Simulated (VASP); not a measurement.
Here is the system:

```yaml
crystal:
  lattice:
    - [0.00000, 4.11752, 4.26290]
    - [2.38951, 0.00000, 4.26290]
    - [2.38951, 4.11752, 0.00000]
  atoms:
    - { symbol: Ti, position: [0.50096, 0.49532, 0.49855] }
    - { symbol: Ti, position: [0.75062, 0.74558, 0.75615] }
    - { symbol: Si, position: [0.82249, 0.17704, 0.84240] }
    - { symbol: Si, position: [0.16215, 0.83755, 0.15963] }
    - { symbol: Si, position: [0.42392, 0.08547, 0.40245] }
    - { symbol: Si, position: [0.08985, 0.40904, 0.09083] }
```

Calculation: PBE GGA, VASP's PBE PAW potentials (set 64) (plane waves; VASP). Settings: 300 eV cut-off, 6×6×6 Γ-centred mesh, Gaussian smearing of 0.14 eV, potentials Ti_sv Si.

At this cut-off the stress carries a Pulay error, which pulls relaxed volumes low.

Problem. Estimate the energy per atom (σ→0), pressure, largest force.

Solution. 
| Quantity | Value |
|---|---|
| energy per atom (σ→0) | -6772 meV/atom |
| pressure | 2.04 GPa |
| largest force | 0.02617 Ry/bohr |

Total energies compare only between runs with the same potentials, cut-off and functional.

The structure comes from a computed database's TiSi2 entry; how it stands against other phases isn't given here. The cell was not relaxed at this level, atoms are displaced from their ideal sites.
